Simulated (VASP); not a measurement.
Input:

```
CELL_PARAMETERS angstrom
      4.64512     0.00000     0.00000
      0.00000     4.64512     0.00000
      0.00000     0.00000     2.96924
ATOMIC_POSITIONS crystal
  Ti 0.00000 0.00000 0.00000
  Ti 0.50000 0.50000 0.50000
  O  0.30495 0.30495 0.00000
  O  0.80495 0.19505 0.50000
  O  0.19505 0.80495 0.50000
  O  0.69505 0.69505 0.00000
```

All values below come from PBE GGA, VASP's PBE PAW potentials (set 64) (plane waves; VASP 6.6.1). Run with 600 eV cut-off, 8×8×10 Γ-centred mesh, Gaussian smearing of 0.050 eV, potentials Ti_sv O.

Each row applies one change to this cell, which was relaxed at other settings and keeps the small stress of the first row; at a fixed cut-off the stress holds a Pulay part, so it need not integrate to ΔE exactly. Stress is in GPa, positive when the cell is compressed; gaps are those on the k-mesh, and 0.00 means metallic.

```csv
change,ΔE (meV/atom),σxx,σyy,σzz,"largest shear component, with its sign (GPa)",largest force (eV/Å),gap (eV)
none,0.0,-0.18,-0.18,-0.42,0.00,0.009,1.82
biaxial strain of +0.5 % in the xy plane with the ions relaxed,0.5,-2.24,-2.24,-1.83,0.00,0.001,1.82
biaxial strain of -0.5 % in the xy plane with the ions relaxed,0.9,2.04,2.04,1.11,0.00,0.002,1.82
biaxial strain of +1.0 % in the xy plane with the ions relaxed,2.4,-4.14,-4.14,-3.15,0.00,0.004,1.83
biaxial strain of -1.0 % in the xy plane with the ions relaxed,3.3,4.39,4.39,2.71,0.00,0.002,1.83
biaxial strain of +1.5 % in the xy plane with the ions relaxed,5.5,-5.94,-5.94,-4.41,0.00,0.000,1.84
biaxial strain of -1.5 % in the xy plane with the ions relaxed,7.3,6.88,6.88,4.40,0.00,0.003,1.83
biaxial strain of +2.0 % in the xy plane with the ions relaxed,9.8,-7.59,-7.59,-5.58,0.00,0.000,1.85
biaxial strain of -2.0 % in the xy plane with the ions relaxed,___,___,___,___,___,___,___
biaxial strain of +2.5 % in the xy plane with the ions relaxed,15.2,-9.11,-9.11,-6.69,0.00,0.000,1.87
biaxial strain of -2.5 % in the xy plane with the ions relaxed,___,___,___,___,___,___,___
biaxial strain of +3.0 % in the xy plane with the ions relaxed,21.6,-10.50,-10.50,-7.72,0.00,0.001,1.89
biaxial strain of -3.0 % in the xy plane with the ions relaxed,29.7,15.31,15.31,10.13,0.00,0.000,1.87
```

**Question.** Complete the blanks.

**Answer.** 
- biaxial strain of -2.5 % in the xy plane with the ions relaxed, ΔE (meV/atom): 20.4
- biaxial strain of -2.5 % in the xy plane with the ions relaxed, σxx: 12.35
- biaxial strain of -2.5 % in the xy plane with the ions relaxed, σyy: 12.35
- biaxial strain of -2.5 % in the xy plane with the ions relaxed, σzz: 8.11
- biaxial strain of -2.5 % in the xy plane with the ions relaxed, largest shear component, with its sign (GPa): 0.00
- biaxial strain of -2.5 % in the xy plane with the ions relaxed, largest force (eV/Å): 0.000
- biaxial strain of -2.5 % in the xy plane with the ions relaxed, gap (eV): 1.85
- biaxial strain of -2.0 % in the xy plane with the ions relaxed, ΔE (meV/atom): 13.0
- biaxial strain of -2.0 % in the xy plane with the ions relaxed, σxx: 9.54
- biaxial strain of -2.0 % in the xy plane with the ions relaxed, σyy: 9.54
- biaxial strain of -2.0 % in the xy plane with the ions relaxed, σzz: 6.21
- biaxial strain of -2.0 % in the xy plane with the ions relaxed, largest shear component, with its sign (GPa): 0.00
- biaxial strain of -2.0 % in the xy plane with the ions relaxed, largest force (eV/Å): 0.000
- biaxial strain of -2.0 % in the xy plane with the ions relaxed, gap (eV): 1.84

Failed runs are left out, and for metals the shear rows, which the mesh's noise covers.

The compound is TiO2 in the rutile structure.
